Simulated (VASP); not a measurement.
Input of a VASP 6.6.1 run:

Contents of INCAR:

```
SYSTEM = SiCF2
ALGO = Normal
DIPOL = 0.5 0.5 0.497
EDIFF = 1E-6
ENCUT = 520
GGA = PE
IDIPOL = 3
ISIF = 2
ISMEAR = 0
IVDW = 12
LASPH = .TRUE.
LCHARG = .FALSE.
LDIPOL = .TRUE.
LREAL = .FALSE.
LWAVE = .FALSE.
NBANDS = 19
NELM = 100
PREC = Accurate
SIGMA = 0.1
```

File KPOINTS:

```
k-points
0
G
  6 6 1
  0 0 0
```

File POSCAR:

```
SiCF2
1.0
    3.0537100000      0.0000000000      0.0000000000
   -1.5268550000      2.6445904358      0.0000000000
    0.0000000000      0.0000000000     32.0000000000
C Si F
1 1 2
Direct
    0.3333333333      0.6666666667      0.5097395833
    0.6666666667      0.3333333333      0.4902604167
    0.3333333333      0.6666666667      0.5513020833
    0.6666666667      0.3333333333      0.4377604167
```

Potentials or basis: VASP PAW PBE potentials, release 64 (C, Si, F).

The run is started by

```console
$ cat potpaw_PBE.64/C/POTCAR potpaw_PBE.64/Si/POTCAR potpaw_PBE.64/F/POTCAR > POTCAR
$ mpirun -np 1 vasp_std > vasp.out
```

Problem. What does it give for the band gap on the k mesh?

Solution. 1.67 eV, direct.

Problem. Predict the dispersion energy per atom.

Solution. -0.098 eV.

Forces on the atoms (eV/Å):
```
C    0.000  0.000 -3.883
Si   0.000  0.000 -2.520
F    0.000  0.000  4.266
F    0.000  0.000  2.137
```

The PBE+D3(BJ) single point behind this (4 atoms in its input) took 62 s (wall time) on one MPI rank of Intel Xeon Platinum 8488C (Sapphire Rapids). The host was shared with other jobs, which can slow a run.
